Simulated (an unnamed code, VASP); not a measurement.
## ZrAl2Se4S (1T-ZrSSe under alpha-Al2Se3 ferroelectric layer, AB) in two plane-wave programs

Wanted: the spread between two codes on one cell, functional and k mesh. Of the first pair: The structure shown is the start of the unnamed-code relaxation below; VASP solves that cell, so the two are compared at the walk's first step.

Calculated with the unnamed code; plane waves, with VASP 6.6.1 beside it; PBE with D3(BJ).

## (1) Starting point

The cell holds 8 atoms: 4 Se, 1 Zr, 1 S and 2 Al. Cell: a = 3.765 Å, b = 3.765 Å, c = 56.964 Å, α = 90.0°, β = 90.0°, γ = 120.0°. Vacuum lies along c.

## (2) the unnamed code: relaxation, PBE with D3(BJ)

The unnamed code runs on its default PAW (the set named soft_2) files.

The two programs are compared at the cell with which this relaxation starts, whose forces are those of its first step.

input.yaml reads:

```yaml
crystal:
  lattice:
    - [3.765, 0.0, 0.0]
    - [-1.8825, 3.2605856452, 0.0]
    - [0.0, 0.0, 56.9643762401]
  atoms:
    - { symbol: Se, position: [0.6666666667, 0.3333333333, 0.3862062828] }
    - { symbol: Zr, position: [0.0, 0.0, 0.417360503] }
    - { symbol: S, position: [0.3333333333, 0.6666666667, 0.4441768602] }
    - { symbol: Se, position: [0.3333333333, 0.6666666667, 0.4977190948] }
    - { symbol: Al, position: [0.6666666667, 0.3333333333, 0.5200134999] }
    - { symbol: Se, position: [0.6666666667, 0.3333333333, 0.5623206427] }
    - { symbol: Al, position: [0.0, 0.0, 0.5918501784] }
    - { symbol: Se, position: [0.3333333333, 0.6666666667, 0.6137937172] }
  periodic: [true, true, false]
kpoints:
  mp_grid: { grid: [12, 12, 1] }
hamiltonian:
  xc: pbe
  dispersion: d3bj
scf:
  occupations: { method: fermi_dirac, width: 0.05 }
  convergence: { dr2_threshold: 1.0e-09 }
relax:
  f_tol: 0.004
  max_steps: 90
  cell: {}
output:
  write_potential: true
  write_density: true
  volumetric_format: npy
```

The run is started by

```bash
dft run input.yaml --threads 4 --pin off --max-ram 6144MiB --backend cpu --events-out ev --progress --plain --runs-dir out
```

Numbers of over 12 decimals in the logs are rounded to 6 here.

What it wrote:

```text
Warning: relax.cell: scf.convergence.dr2_threshold = 1e-9 eV is looser than the 1.51698288089e-10 eV advised for a relaxation that steers and ends on the stress (1e-10 eV for each atom of the cell: 8, times the square of relax.cell.stress_2d_tol = 0.05 N/m over 23.0 Å (the atoms' height at the walk's start and 5 Å past either face), 2.177e-2 GPa, over a crystal's default 0.05). What an SCF threshold leaves in a stress goes as its square root, and in the free energy as the threshold itself, and one threshold admits the most on a small cell: [figures from the program's tests cut] Set scf.convergence.dr2_threshold to 1.51698288089e-10 eV or tighter. [rest of the remark cut]
Engine: dft, x86_64-unknown-linux-gnu
Pseudopotentials: kind: paw
Pseudopotential: Se, paw, valence charge 16, recommended cutoff 420 eV (normal), Se.paw
Pseudopotential: Zr, paw, valence charge 12, recommended cutoff 420 eV (normal), Zr.paw
Pseudopotential: S, paw, valence charge 6, recommended cutoff 420 eV (normal), S.paw
Pseudopotential: Al, paw, valence charge 3, recommended cutoff 420 eV (normal), Al.paw
Functional definition: PBE
  parameter kappa = 0.804
  parameter beta = 0.066725
  exchange = pbe_x(kappa = kappa, mu = beta*pi^2/3)
  correlation = pbe_c(beta = beta)
Crystal: 8 atoms, lattice volume = 699.301 Å³
Basis set: ecut = 420 eV, 13739 PW (Γ), exchange–correlation on 54×54×768 points (8 copies of the dense FFT grid, shifted against one another)
Bands: 53, of which v1, the nominal top of the filled ones, is band 44 counted from 1 (43 counted from 0)
Symmetry: 6 space group operations
Space group: P3m1 (ITA 156), of the structure as read, at distance tolerance 8.9e-5 Å
k-points: 19 of 144 (time reversal used)
Non-local potential: Se, projectors of the file, l = 0: 2, l = 1: 2, l = 2: 3, l = 3: 1
Non-local potential: Zr, projectors of the file, l = 0: 3, l = 1: 2, l = 2: 2, l = 3: 2
Non-local potential: S, projectors of the file, l = 0: 2, l = 1: 2, l = 2: 2
Non-local potential: Al, projectors of the file, l = 0: 2, l = 1: 2, l = 2: 1
PAW form: soft (Blöchl's): semilocal exchange-correlation on the pseudo side does not see the compensation charge
PAW one-centre angular grid: Se, 590 points (default); XC on 64 Gauss nodes
PAW one-centre angular grid: Zr, 590 points (default); XC on 64 Gauss nodes
PAW one-centre angular grid: S, 110 points (default); XC on 64 Gauss nodes
PAW one-centre angular grid: Al, 110 points (default); XC on 64 Gauss nodes
Initial density: superposition of atomic densities (neutral atoms: chi_scale 0, normalization atom), corrected by the library's trained network
Initial wavefunctions: pseudopotential atomic-orbital guess
Functional: x = pbe(κ = 0.804, μ = 0.219515), c = pbe(β = 0.066725)
SCF iter   1: F=—  HF=-28047.518645 eV  |F-HF|=—  |Δ(HF+E_count)|=         —  Δρ=1.32e-3  dr2=6.76e-1  ethr=1.77e-3  ⟨swp⟩=16.8  Hψ=5711  notcnv=0  defer=5
preconditioner: auto → Resta (q_TF=auto, 1.931 Å⁻¹)  ε∞=2.2  [insulator: Δε(μ)=0.392 eV  Ē_g=8.225 eV  σ=0.050 eV  W_gap=0.96  n_scr=52 (ndim 8)  ℏωp=8.9 eV  f_vac=0.709  D(μ)=0.03/eV (n_scr^D=0)  ε∞_Penn≈2.2  vacuum switching on, ρ_ref=4.9e-3 e/Å³]
SCF iter   2: F=—  HF=-28048.611723 eV  |F-HF|=—  |Δ(HF+E_count)|=    1.09e0  Δρ=1.88e-2  dr2=1.89e2  ethr=7.68e-4  ⟨swp⟩=4.7  Hψ=1700  notcnv=0  defer=34  recentre
preconditioner: auto → LDOS  [metal: Δε(μ)=0.029 eV  Ē_g=7.806 eV  σ=0.050 eV  W_gap=0.14  n_scr=52 (ndim 8)  ℏωp=8.9 eV  f_vac=0.709  D(μ)=7.22/eV (n_scr^D=24)  β→1.0]
SCF iter   3: F=—  HF=-28047.508863 eV  |F-HF|=—  |Δ(HF+E_count)|=    1.10e0  Δρ=1.08e-3  dr2=5.75e-1  ethr=7.68e-4  ⟨swp⟩=4.0  Hψ=1620  notcnv=0  defer=23
SCF iter   4: F=—  HF=-28047.489930 eV  |F-HF|=—  |Δ(HF+E_count)|=   1.89e-2  Δρ=8.08e-4  dr2=3.87e-1  ethr=6.53e-4  ⟨swp⟩=1.5  Hψ=1172  notcnv=0  defer=27
SCF iter   5: F=—  HF=-28047.479239 eV  |F-HF|=—  |Δ(HF+E_count)|=   1.07e-2  Δρ=8.54e-4  dr2=3.32e-1  ethr=4.40e-4  ⟨swp⟩=1.8  Hψ=1127  notcnv=0  defer=36
SCF iter   6: F=—  HF=-28047.470244 eV  |F-HF|=—  |Δ(HF+E_count)|=   9.00e-3  Δρ=6.88e-4  dr2=2.34e-1  ethr=3.77e-4  ⟨swp⟩=2.1  Hψ=1121  notcnv=0  defer=38
SCF iter   7: F=—  HF=-28047.463307 eV  |F-HF|=—  |Δ(HF+E_count)|=   6.94e-3  Δρ=5.68e-4  dr2=1.74e-1  ethr=2.66e-4  ⟨swp⟩=1.7  Hψ=1190  notcnv=0  defer=50
[...]
SCF iter   2: F=—  HF=-28047.969741 eV  |F-HF|=—  |Δ(HF+E_count)|=   2.35e-4  Δρ=3.00e-6  dr2=1.91e-7  ethr=1.09e-10  ⟨swp⟩=5.7  Hψ=3590  notcnv=0
SCF iter   3: F=—  HF=-28047.969741 eV  |F-HF|=—  |Δ(HF+E_count)|=   6.58e-8  Δρ=1.90e-6  dr2=1.07e-7  ethr=1.09e-10  ⟨swp⟩=3.0  Hψ=2022  notcnv=0
SCF iter   4: F=—  HF=-28047.969741 eV  |F-HF|=—  |Δ(HF+E_count)|=   1.42e-8  Δρ=6.41e-7  dr2=2.54e-9  ethr=1.09e-10  ⟨swp⟩=2.9  Hψ=1681  notcnv=0
SCF iter   5: F=—  HF=-28047.969741 eV  |F-HF|=—  |Δ(HF+E_count)|=   1.80e-9  Δρ=2.60e-7  dr2=1.83e-9  ethr=1.14e-12  ⟨swp⟩=19.0  Hψ=8509  notcnv=0
SCF iter   6: F=-28047.969741 eV  HF=-28047.969741 eV  |F-HF|=5.82e-11  |Δ(HF+E_count)|=  4.22e-10  Δρ=9.47e-8  dr2=1.11e-10  ethr=1.14e-12  ⟨swp⟩=8.1  Hψ=6118  notcnv=0
SCF 8 converged in 6 iterations: F = -28047.969741 eV  dr2 = 1.11e-10
relax step   8: F+E_penalty+E_count = -28047.96974056 eV  Δ(F+E_penalty+E_count) = +5.259e-4 eV  max|allowed force component| = 3.420e-3 eV/Å  Δτ_max = 0.0000 Å  P = +0.018 N/m  Ω = 681.807 Å³  fix = [c, alpha, beta]  reactions: c +0.000 N/m  stress off target by 1.76e-2 N/m on what of the cell is left free  SCF on the basis re-selected at this cell (its energy is not comparable with the rows above)  (6 SCF iters)
basis re-selected at this cell: Δ(F+E_penalty+E_count) = +5.259e-4 eV, ΔP = -0.003 N/m vs the last step (what re-selecting the basis moved, of the pressure what is left beyond the Pulay correction that the steps carried, after the strain that the cell walked since its last selection, with what the two solves' SCF thresholds leave and, on support functions, any second-order correction that the steps lacked; it is no measure of the basis error at this ecutwfc). The dense FFT grid was sized anew with the basis: this SCF ran on 25×25×384 points, the steps before it on 27×27×384, so part of this shift can come from that change (see relax.cell in the input reference). [rest of the remark cut]
WARN: The output density's exchange-correlation potential varies sharply where the density is thin. Do not read a vacuum level from v_tot or v_xc, or from such a field of the output density. On a cell that repeats whose density bears no net charge and no dipole along the vacuum's axis use v_es (v_loc + v_h of the components); under efield.dipole_correction with no amplitude use v_es + v_field, which holds any externa [...]
SCF converged after 6 iterations
Free energy (F): -28047.969741 eV
Harris-Foulkes:  -28047.969741 eV  (|F-HF|=5.82e-11)
Internal energy: -28047.962850 eV  (E = F + TS)
E sigma→0 (E₀):  -28047.966295 eV
Entropy (-TS):   -0.006890 eV (-0.861 meV/atom)
Fermi energy:    -5.749262 eV
--- Per-component energies (eV) ---
  E_band       = -2878.121905
  E_kinetic    = 963.760764
  E_local      = -525407.950892  (includes V_loc(G=0)·N_el)
  E_nonlocal   = -2258.486792
  E_hartree    = 261885.026519
  E_xc         = -757.938116
  E_vxc        = -732.649812  (∫ρ·V_xc dr)
  E_paw        = -12131.775225  (= ΣΔE_a)
  E_vpaw       = 787.152413  (= ΣTr[D̂ρ^β])
  E_aug_tail   = -0.002348  (compensation charges beyond the density's cutoff)
  E_ewald      = 249661.723157
  E_disp       = -2.319918  (pairwise vdW)
  E_smearing   = -0.006890  (= −TS)
  E_closure    = -0.000000  (closes the sum)
  Σ components = -28047.969741   (vs F -28047.969741, Δ=0.00e0)
--- Forces (eV/Å), atoms counted from 1 ---
  atom   1  Se     0.00000000    -0.00000000    -0.00275006
  atom   2  Zr     0.00000000     0.00000000     0.00133543
  atom   3  S      0.00000000     0.00000000     0.00090613
  atom   4  Se     0.00000000     0.00000000     0.00008973
  atom   5  Al     0.00000000    -0.00000000    -0.00010984
  atom   6  Se     0.00000000     0.00000000    -0.00295866
  atom   7  Al     0.00000000     0.00000000     0.00341941
  atom   8  Se     0.00000000    -0.00000000     0.00006423
  max |Σ_I F_I| component: 3.63e-6 eV/Å
--- 2D stress c σ (N/m, compression-positive) ---
        0.017552      -0.000000       0.000000
       -0.000000       0.017552       0.000000
        0.000000       0.000000       0.000000
  P = ½ c Tr σ = 0.0176 N/m
--- Band table (eV; the first three rows and the last of 19) ---
  k-point 0: bands = [... 40 lower, -6.3292, -6.3292, -5.8722, -5.8722, -5.1067, -5.1067, -4.3594, -3.7764, ... 5 higher]
  k-point 1: bands = [... 40 lower, -6.6148, -6.5248, -6.2341, -5.8337, -5.0317, -4.8366, -4.2128, -3.3609, ... 5 higher]
  k-point 2: bands = [... 40 lower, -6.9714, -6.8994, -6.7389, -5.8684, -5.1234, -4.3605, -3.9322, -2.9702, ... 5 higher]
  k-point 18: bands = [... 40 lower, -8.3246, -8.2096, -7.9090, -6.3472, -4.3714, -3.8701, -3.7683, -3.6093, ... 5 higher]
  the weakly bound empty levels are not read free of the cell's end (no_gap_told)
--- Relaxed structure (7 steps of the walk, 6 accepted, 1 SCFs on fresh bases) ---
  F+E_penalty+E_count = -28047.96974056 eV   max|allowed force component| = 3.420e-3 eV/Å   (the final SCF, on the basis selected at the relaxed cell)
  cell:  # Å, volume = 681.8072 Å³
    - [3.717610, 0, 0]
    - [-1.858805, 3.219545, 0]
    - [0, 0, 56.9643762401]
  atoms:
    - { symbol: Se, position: [0.666667, 0.333333, 0.386505] }
    - { symbol: Zr, position: [-1.1838341139128476e-18, 0, 0.415246] }
    - { symbol: S, position: [0.333333, 0.666667, 0.439778] }
    - { symbol: Se, position: [0.333333, 0.666667, 0.502500] }
    - { symbol: Al, position: [0.666667, 0.333333, 0.522616] }
    - { symbol: Se, position: [0.666667, 0.333333, 0.563288] }
    - { symbol: Al, position: [-5.943405853971132e-19, 0, 0.590789] }
    - { symbol: Se, position: [0.333333, 0.666667, 0.612718] }
```

Elapsed: 7.2 min, on 4 threads of Intel Xeon at 2.50GHz (Skylake/Cascade Lake), shared host; peak memory 1.5 GiB.

Reading the cycles: dr2 is the Hartree energy of the density residual (eV), the measure of convergence; HF is the Harris–Foulkes estimate of the energy, which meets the free energy F at convergence.

(Part 1 of 2 ends here.)

[Lines on the potential files, build, host, timing and source positions are cut from VASP's logs without a mark.]

[Logs are printed without paths, hosts, clocks, repeated set-up lines and the standing remarks that a program may print on its own settings, such as how far it seeks lower states.]

[Hosts, paths, dates, database ids (printed as entryN), source tags and the programs' standing remarks are cut or masked in the printed files.]

[VASP runs that did not converge can be left out without a line of their own.]
